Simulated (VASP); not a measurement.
# KH (P4/mmm) in VASP: notebook, part 2 of 2

VASP 6.6.1. Earlier steps stand in the parts before.

## Step 5: Single point, r2SCAN (uniaxial_z strain -2.0%)

POSCAR

```
KH
1.0
    3.3644112237      0.0000000000      0.0000000000
    0.0000000000      3.3644112237      0.0000000000
    0.0000000000      0.0000000000      3.2961136758
K H
1 1
Direct
    0.0000000000      0.0000000000      0.0000000000
    0.5000000000      0.5000000000      0.5000000000
```

INCAR.step1

```
ALGO = Normal
EDIFF = 1E-4
ENCUT = 520
GGA = PE
ISMEAR = 0
LASPH = True
LCHARG = False
LREAL = False
LWAVE = True
NBANDS = 12
NELM = 100
PREC = Accurate
SIGMA = 0.01
```

INCAR.step2

```
ALGO = Normal
EDIFF = 1E-6
ENCUT = 520
ISIF = 2
ISMEAR = 0
ISTART = 1
LASPH = True
LCHARG = False
LMIXTAU = True
LREAL = False
LWAVE = False
METAGGA = R2SCAN
NBANDS = 12
NELM = 100
PREC = Accurate
SIGMA = 0.01
```

KPOINTS

```
k-points
0
Gamma
  8 8 8
```

Potentials or basis: VASP PAW PBE potentials, release 64 (K_sv, H).

The run is started by

```console
> cat potpaw_PBE.64/K_sv/POTCAR potpaw_PBE.64/H/POTCAR > POTCAR
> cp INCAR.step1 INCAR
> mpirun -np 1 vasp_std > vasp.out
> cp INCAR.step2 INCAR
> mpirun -np 1 vasp_std > vasp.out
```

OUTCAR:

```text
EDIFF = 1E-6
   ENCUT = 520
   ISIF = 2
   ISMEAR = 0
   ISTART = 1
   LASPH = True
   LREAL = False
   METAGGA = R2SCAN
   NELM = 100
   PREC = Accurate

 ion  position               nearest neighbor table
   1  0.000  0.000  0.000-
   2  0.500  0.500  0.500-

  LATTYP: Found a simple tetragonal cell.
 ALAT       =     3.3644112237
 C/A-ratio  =     0.9797000000

  Lattice vectors:

 A1 = (   3.3644112237,   0.0000000000,   0.0000000000)
 A2 = (   0.0000000000,   3.3644112237,   0.0000000000)
 A3 = (   0.0000000000,   0.0000000000,   3.2961136758)

Analysis of symmetry for initial positions (statically):
=====================================================================
 Subroutine PRICEL returns:
 Original cell was already a primitive cell.

 Routine SETGRP: Setting up the symmetry group for a
 simple tetragonal supercell.

 Subroutine GETGRP returns: Found 16 space group operations
 (whereof 16 operations were pure point group operations)
 out of a pool of 16 trial point group operations.
[... 173 lines left out ...]
  band No.  band energies     occupation
      1     -31.8599      2.00000
      2     -14.2210      2.00000
      3     -14.2210      2.00000
      4     -14.1826      2.00000
      5      -3.5374      2.00000
      6       5.2191      0.00000
      7       5.2673      0.00000
      8       9.1595      0.00000
      9      10.5788      0.00000
     10      10.7008      0.00000
     11      10.7008      0.00000
     12      12.4414      0.00000
[... 331 lines left out ...]
 k-point    24 :       0.5000    0.1250    0.1250
  band No.  band energies     occupation
      1     -31.7588      2.00000
      2     -14.9107      2.00000
      3     -14.2456      2.00000
      4     -14.2225      2.00000
      5      -1.5919      2.00000
      6       3.3804      0.00000
      7       6.5489      0.00000
      8       7.0127      0.00000
      9       8.4818      0.00000
     10      10.0078      0.00000
     11      10.6952      0.00000
     12      12.2567      0.00000

 [... further k-points ...]

------------------------ aborting loop because EDIFF is reached ----------------------------------------

  FORCE on cell =-STRESS in cart. coord.  units (eV):
  Direction    XX          YY          ZZ          XY          YZ          ZX
  --------------------------------------------------------------------------------------
  -------------------------------------------------------------------------------------
  Total       -0.0183812     -0.0183812      0.2888704      0.0000000      0.0000000      0.0000000
  in kB       -0.7893389     -0.7893389     12.4048993      0.0000000      0.0000000      0.0000000
  external PRESSURE =       3.6087405 kB  Pullay stress =       0.0000000 kB

 VOLUME and BASIS-vectors are now :
 -----------------------------------------------------------------------------
  energy-cutoff  :      520.00
  volume of cell :       37.31
      direct lattice vectors                 reciprocal lattice vectors
     3.364411224  0.000000000  0.000000000     0.297228827  0.000000000  0.000000000
     0.000000000  3.364411224  0.000000000     0.000000000  0.297228827  0.000000000
     0.000000000  0.000000000  3.296113676     0.000000000  0.000000000  0.303387595

 POSITION                                       TOTAL-FORCE (eV/Angst)
 -----------------------------------------------------------------------------------
      0.00000      0.00000      0.00000         0.000000      0.000000      0.000000
      1.68221      1.68221      1.64806         0.000000      0.000000      0.000000
 -----------------------------------------------------------------------------------
    total drift:                               -0.000000      0.000000     -0.000000

  FREE ENERGIE OF THE ION-ELECTRON SYSTEM (eV)
  ---------------------------------------------------
  free  energy   TOTEN  =        -9.9360494810 eV

  energy  without entropy=       -9.9360494810  energy(sigma->0) =       -9.93604948
```

OUTCAR.step1:

```text
EDIFF = 1E-4
   ENCUT = 520
   GGA = PE
   ISMEAR = 0
   LASPH = True
[... 583 lines left out ...]
 -----------------------------------------------------------------------------------
      0.00000      0.00000      0.00000         0.000000      0.000000      0.000000
      1.68221      1.68221      1.64806         0.000000      0.000000      0.000000
 -----------------------------------------------------------------------------------
    total drift:                               -0.000000      0.000000     -0.000000

  FREE ENERGIE OF THE ION-ELECTRON SYSTEM (eV)
  ---------------------------------------------------
  free  energy   TOTEN  =        -4.6608739237 eV

  energy  without entropy=       -4.6608739237  energy(sigma->0) =       -4.66087392
```

OSZICAR.step1:

```text
N       E                     dE             d eps       ncg     rms          rms(c)
DAV:   1     0.547805388410E+02    0.54781E+02   -0.48150E+03  1800   0.767E+02
DAV:   2    -0.347488463374E+01   -0.58255E+02   -0.56262E+02  2104   0.209E+02
DAV:   3    -0.523945911146E+01   -0.17646E+01   -0.17613E+01  2556   0.291E+01
DAV:   4    -0.528595964354E+01   -0.46501E-01   -0.46491E-01  2340   0.421E+00
DAV:   5    -0.528765440123E+01   -0.16948E-02   -0.16947E-02  2612   0.623E-01    0.419E+00
DAV:   6    -0.478150774774E+01    0.50615E+00   -0.39341E-01  1928   0.295E+00    0.312E+00
DAV:   7    -0.465316341251E+01    0.12834E+00   -0.38654E-01  1984   0.257E+00    0.157E+00
DAV:   8    -0.466052754378E+01   -0.73641E-02   -0.22071E-02  2024   0.117E+00    0.220E-01
DAV:   9    -0.466108344759E+01   -0.55590E-03   -0.43198E-03  2084   0.329E-01    0.151E-01
DAV:  10    -0.466087042867E+01    0.21302E-03   -0.52921E-04  2024   0.112E-01    0.410E-02
DAV:  11    -0.466087392375E+01   -0.34951E-05   -0.37481E-05  1044   0.275E-02
   1 F= -.46608739E+01 E0= -.46608739E+01  d E =-.141047-125
```

Run time: 1.9 min. Hardware: 1 thread of Intel Xeon Platinum 8375C at 2.90GHz (Ice Lake), shared host; peak memory 0.18 GiB.

Results:

```yaml
Free_energy: -9.9360 eV
Pressure: 0.4 GPa
Band_gap_on_the_k_mesh: 2.80 eV, indirect (least direct gap 4.08 eV)
```

Levels at points of the mesh, in eV from the valence-band top:
```csv
k point,band 2,band 3,band 4,band 5,band 6,band 7,band 8,band 9
"(0.00, 0.00, 0.00)",-14.17,-14.17,-14.13,-3.48,5.27,5.32,9.22,10.63
"(0.50, 0.00, 0.00)",-14.90,-14.10,-14.06,-1.56,2.80,6.18,7.89,8.16
"(0.50, 0.50, 0.00)",-14.75,-14.75,-14.00,-1.64,5.86,6.56,6.56,8.83
"(0.00, 0.00, 0.50)",-14.97,-14.08,-14.08,-1.47,2.90,6.27,7.83,7.83
"(0.50, 0.00, 0.50)",-14.82,-14.73,-14.03,-1.56,5.96,6.67,6.72,8.55
"(0.50, 0.50, 0.50)",-14.71,-14.62,-14.62,0.00,4.08,4.08,4.22,11.97
```

Caveat: the PAW data sets were made with another functional, which shifts forces and pressure a little.

## Step 6: The runs side by side

| level | cell | smearing | gap on the mesh (eV) | pressure (GPa) |
| --- | --- | --- | --- | --- |
| PBE | uniaxial_z strain -2.0% | fermi-dirac 0.02 eV | 2.23 | 1.1 |
| r2SCAN | uniaxial_x strain +2.9% | gaussian 0.01 eV | 2.67 | -0.5 |
| r2SCAN | hydrostatic strain +2.6% | gaussian 0.01 eV | 2.71 | -1.2 |
| r2SCAN | uniaxial_z strain -2.0% | gaussian 0.01 eV | 2.80 | 0.4 |

Alike in all rows: task single point; potentials or basis VASP PAW PBE potentials, release 64 (K_sv, H); no spin polarisation; k mesh 8 × 8 × 8; cutoff (eV) 520.

Caveats: the PAW data sets were made with another functional, which shifts forces and pressure a little (some runs).

Absolute energies hang on the potentials; compare differences alone.
